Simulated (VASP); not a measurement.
```
CeO2
1.0
    0.00000     2.76273     2.73290
    2.76248     0.00000     2.73290
    2.76248     2.76273     0.00000
Ce O
1 2
Direct
  0.00000   0.00000   0.00000
  0.25000   0.25000   0.25000
  0.73569   0.76431   0.76431
```

The base run (VASP): PBE GGA, plane waves, VASP's PBE PAW potentials (set 64). Run with 520 eV cut-off, 6×6×6 Γ-centred mesh, Gaussian smearing of 0.050 eV, potentials Ce O.

The base run took about 50 core-seconds. The timings are rough (shared machines, no repeats); factors under 2 mean little.

Pressures at a finite cut-off hold a Pulay part. With the base potentials, going from 520 to 800 eV moves the pressure from -3.52 to -3.31 GPa. The hard potential O_h needs a higher cut-off than O, so its pressure at 800 eV can hold a larger Pulay part, and its distance from the other rows should not be read as an effect of the potential alone.

```
setting                                  cost over the base run  electronic steps  bands  pressure (GPa)
---------------------------------------  ----------------------  ----------------  -----  --------------
POTCAR Ce_3 O (PBE.64 set)                 within a factor of 2                14     15           23.16
POTCAR Ce O_s (PBE.64 set)                 within a factor of 2                19     16           -3.57
base run                                              reference                22     16           -3.52
ENCUT = 800, POTCAR Ce_h O (PBE.64 set)    within a factor of 2                18     16           -3.42
ENCUT = 800, POTCAR Ce O_h (PBE.64 set)    within a factor of 2                19     16           -6.21
ENCUT = 800                                within a factor of 2                21     16           -3.31
```

Left out are runs that failed, have no time on record or changed the cell.

The compound is CeO2 in the fluorite structure. The cell was not relaxed at this level, it is distorted from the ideal structure. The potentials Ce and Ce_h treat the 4f states as valence. Only Ce_3 freezes one 4f electron in the core, which holds cerium trivalent. That is the wrong valence for CeO2, where cerium is formally Ce4+, so the pressure in that row is not a usable value for this compound.
